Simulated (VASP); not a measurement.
Here is the system:

```xyz
4
Lattice="4.0790 0.0000 0.0000 0.0000 4.0790 0.0000 0.0000 0.0000 4.0790" Properties=species:S:1:pos:R:3 pbc="T T T"
Sc     0.0000     0.0000     0.0000
Al     0.0000     2.0395     2.0395
Al     2.0395     0.0000     2.0395
Al     2.0395     2.0395     0.0000
```

Method: TPSS meta-GGA, VASP's PBE PAW potentials (set 64) (plane waves; VASP 6.6.1). Settings: 520 eV cut-off, 9×9×9 Γ-centred mesh, tetrahedra with Blöchl corrections, potentials Sc_sv Al, 14 bands.

Tabulate the total density of states (states/eV per cell) against energy (eV; zero at the valence-band maximum or, without a gap, the Fermi level).

```
E (eV)  DOS (states/eV)
------  ---------------
-9.92              0.13
-9.62              0.29
-9.22              0.42
-8.91              0.52
-8.51              0.65
-8.21              0.94
-7.91              0.83
-7.50              0.70
-7.20              0.60
-6.80              0.72
-6.50              0.72
-6.10              0.95
-5.79              1.13
-5.49              1.54
-5.09              1.27
-4.79              1.42
-4.38              1.02
-4.08              1.12
-3.78              1.07
-3.38              1.59
-3.08              1.72
-2.67              1.80
-2.37              2.17
-2.07              2.08
-1.67              3.05
-1.36              2.18
-0.96              1.27
-0.66              1.23
-0.36              1.40
0.05               1.54
0.35               0.85
0.75               2.43
1.05               3.16
1.46               1.86
1.76               2.37
2.06               4.50
2.46               2.88
2.77               4.51
3.17               0.62
3.47               0.05
```
The fall towards zero at the top of the table isn't a gap: the run held only 14 bands, so higher states are missing and the upper end of the empty states is incomplete.

Within 2 eV below the Fermi level the largest weight inside VASP's projection spheres is Sc d, then Al p.

The compound is Al3Sc in the L1_2 structure. It was relaxed first.
